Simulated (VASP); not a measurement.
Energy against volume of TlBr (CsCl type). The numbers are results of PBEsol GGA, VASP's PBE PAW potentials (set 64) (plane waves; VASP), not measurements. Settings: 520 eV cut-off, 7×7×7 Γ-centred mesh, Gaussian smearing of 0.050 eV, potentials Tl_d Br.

```tsv
V (Å³/atom)	E (eV/atom)
28.225	-3.00582
29.126	-3.01358
30.027	-3.01589
30.927	-3.01366
```

Problem. Fit these four points and predict the energy of the run at 31.828 Å³/atom.

Solution. A cubic in V^(−2/3), the third-order Birch-Murnaghan form, passes through the four points with V0 = 30.01 Å³/atom and B0 = 27 GPa, and gives -3.0076 eV/atom there. The run gave -3.0077 eV/atom, -0.0 meV/atom from the fit; all five points give B0 = 27 GPa.

The compound is TlBr in the CsCl type structure. It was relaxed first, which changed the volume by -6 %.
